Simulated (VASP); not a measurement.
Input:

```
CELL_PARAMETERS angstrom
      1.46733    -2.54150     0.00000
      1.46733     2.54150     0.00000
      0.00000     0.00000     4.63121
ATOMIC_POSITIONS crystal
  Ti 0.33333 0.66667 0.25000
  Ti 0.66667 0.33333 0.75000
```

The numbers are results of r2SCAN meta-GGA, VASP's PBE PAW potentials (set 64) (plane waves; VASP 6.6.1), not measurements. Settings: 480 eV cut-off, 18×18×10 Γ-centred mesh, first-order Methfessel-Paxton smearing of 0.10 eV, potentials Ti_sv.

Each row applies one change to this cell, which was relaxed at other settings and keeps the small stress of the first row; at a fixed cut-off the stress holds a Pulay part, so it need not integrate to ΔE exactly. Stress is in GPa, positive when the cell is compressed.

```json
[
 {"change": "none", "ΔE (meV/atom)": "0.0", "σxx": "0.35", "σyy": "0.35", "σzz": "0.41", "largest shear component, with its sign (GPa)": "0.00", "largest force (eV/Å)": "0.000"},
 {"change": "biaxial strain of +0.5 % in the xy plane", "ΔE (meV/atom)": "0.0", "σxx": "-1.00", "σyy": "-1.00", "σzz": "-0.34", "largest shear component, with its sign (GPa)": "0.00", "largest force (eV/Å)": "0.000"},
 {"change": "biaxial strain of -0.5 % in the xy plane", "ΔE (meV/atom)": "1.5", "σxx": "1.78", "σyy": "1.78", "σzz": "1.24", "largest shear component, with its sign (GPa)": "0.00", "largest force (eV/Å)": "0.000"},
 {"change": "biaxial strain of +1.0 % in the xy plane", "ΔE (meV/atom)": "1.5", "σxx": "-2.31", "σyy": "-2.31", "σzz": "-1.08", "largest shear component, with its sign (GPa)": "0.00", "largest force (eV/Å)": "0.000"},
 {"change": "biaxial strain of -1.0 % in the xy plane", "ΔE (meV/atom)": "4.5", "σxx": "3.25", "σyy": "3.25", "σzz": "2.09", "largest shear component, with its sign (GPa)": "0.00", "largest force (eV/Å)": "0.000"},
 {"change": "biaxial strain of +1.5 % in the xy plane", "ΔE (meV/atom)": "4.4", "σxx": "-3.56", "σyy": "-3.56", "σzz": "-1.76", "largest shear component, with its sign (GPa)": "0.00", "largest force (eV/Å)": "0.000"},
 {"change": "biaxial strain of -1.5 % in the xy plane", "ΔE (meV/atom)": "(withheld)", "σxx": "(withheld)", "σyy": "(withheld)", "σzz": "(withheld)", "largest shear component, with its sign (GPa)": "(withheld)", "largest force (eV/Å)": "(withheld)"},
 {"change": "biaxial strain of +2.0 % in the xy plane", "ΔE (meV/atom)": "(withheld)", "σxx": "(withheld)", "σyy": "(withheld)", "σzz": "(withheld)", "largest shear component, with its sign (GPa)": "(withheld)", "largest force (eV/Å)": "(withheld)"},
 {"change": "biaxial strain of -2.0 % in the xy plane", "ΔE (meV/atom)": "15.3", "σxx": "6.40", "σyy": "6.40", "σzz": "3.92", "largest shear component, with its sign (GPa)": "0.00", "largest force (eV/Å)": "0.000"},
 {"change": "biaxial strain of +2.5 % in the xy plane", "ΔE (meV/atom)": "14.3", "σxx": "-5.93", "σyy": "-5.93", "σzz": "-3.04", "largest shear component, with its sign (GPa)": "0.00", "largest force (eV/Å)": "0.000"},
 {"change": "biaxial strain of -2.5 % in the xy plane", "ΔE (meV/atom)": "23.2", "σxx": "8.06", "σyy": "8.06", "σzz": "4.87", "largest shear component, with its sign (GPa)": "0.00", "largest force (eV/Å)": "0.000"},
 {"change": "biaxial strain of +3.0 % in the xy plane", "ΔE (meV/atom)": "21.2", "σxx": "-7.04", "σyy": "-7.04", "σzz": "-3.63", "largest shear component, with its sign (GPa)": "0.00", "largest force (eV/Å)": "0.000"},
 {"change": "biaxial strain of -3.0 % in the xy plane", "ΔE (meV/atom)": "32.9", "σxx": "9.79", "σyy": "9.79", "σzz": "5.85", "largest shear component, with its sign (GPa)": "0.00", "largest force (eV/Å)": "0.000"}
]
```

Fill in the missing entries.

- biaxial strain of -1.5 % in the xy plane, ΔE (meV/atom): 9.1
- biaxial strain of -1.5 % in the xy plane, σxx: 4.80
- biaxial strain of -1.5 % in the xy plane, σyy: 4.80
- biaxial strain of -1.5 % in the xy plane, σzz: 2.99
- biaxial strain of -1.5 % in the xy plane, largest shear component, with its sign (GPa): 0.00
- biaxial strain of -1.5 % in the xy plane, largest force (eV/Å): 0.000
- biaxial strain of +2.0 % in the xy plane, ΔE (meV/atom): 8.7
- biaxial strain of +2.0 % in the xy plane, σxx: -4.76
- biaxial strain of +2.0 % in the xy plane, σyy: -4.76
- biaxial strain of +2.0 % in the xy plane, σzz: -2.42
- biaxial strain of +2.0 % in the xy plane, largest shear component, with its sign (GPa): 0.00
- biaxial strain of +2.0 % in the xy plane, largest force (eV/Å): 0.000

Failed runs are left out, and for metals the shear rows, which the mesh's noise covers.

The compound is Ti in the hcp structure.
